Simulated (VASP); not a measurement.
An input for the unnamed code (written as the equivalent of a VASP run, and not itself run):

Unnamed-code input:
```yaml
crystal:
  lattice:
    - [3.7010969, 0.0000000, 0.0000000]
    - [0.0000000, 3.7010969, 0.0000000]
    - [0.0000000, 0.0000000, 3.7010969]
  atoms:
    - { symbol: Cu, position: [0.0000000, 0.5000000, 0.5000000] }
    - { symbol: Cu, position: [0.5000000, 0.0000000, 0.5000000] }
    - { symbol: Cu, position: [0.5000000, 0.5000000, 0.0000000] }
    - { symbol: Au, position: [0.0000000, 0.0000000, 0.0000000] }
kpoints:
  mp_grid: { grid: [8, 8, 8] }
hamiltonian:
  xc: r2scan
  pseudopotentials: { kind: paw }
scf:
  occupations: { method: methfessel_paxton, width: 0.1 }
  max_iter: 100
output: { forces: true, stress: true, eigenvalues: true }
```

Translate this input to VASP (INCAR, KPOINTS, POSCAR, choice of POTCAR).

Several could match; the one computed here: 
### INCAR
```
SYSTEM = Cu3Au
PREC = Accurate; ENCUT = 520; LREAL = F
LASPH = T
EDIFF = 1E-7; NELM = 100; ALGO = Normal
LMAXMIX = 6; LMIXTAU = T
ISMEAR = 1; SIGMA = 0.1
METAGGA = R2SCAN
ISIF = 2
LWAVE = F; LCHARG = F
```

KPOINTS:
```
Automatic mesh
0
Gamma
8 8 8
0 0 0
```

**POSCAR**
```
Cu3Au
3.7010970
  0.9999999845   0.0000000000   0.0000000000
  0.0000000000   0.9999999845   0.0000000000
  0.0000000000   0.0000000000   0.9999999845
Cu Au
3 1
Direct
  0.0000000000   0.5000000000   0.5000000000
  0.5000000000   0.0000000000   0.5000000000
  0.5000000000   0.5000000000   0.0000000000
  0.0000000000   0.0000000000   0.0000000000
```

POTCAR, in this order: Cu Au (PBE.64 set). Program: vasp_std.

What does not carry over: each code has its own PAW files, so the cut-off isn't converted (ENCUT is set for VASP's; basis.ecutwfc is left out, and the unnamed code then takes the one that its files recommend); the unnamed code stops its SCF on the density residual and VASP on the energy change (EDIFF).

The compound is Cu3Au in the L1_2 structure. This cell is one point of a volume scan, at 0.97 of the reference volume.
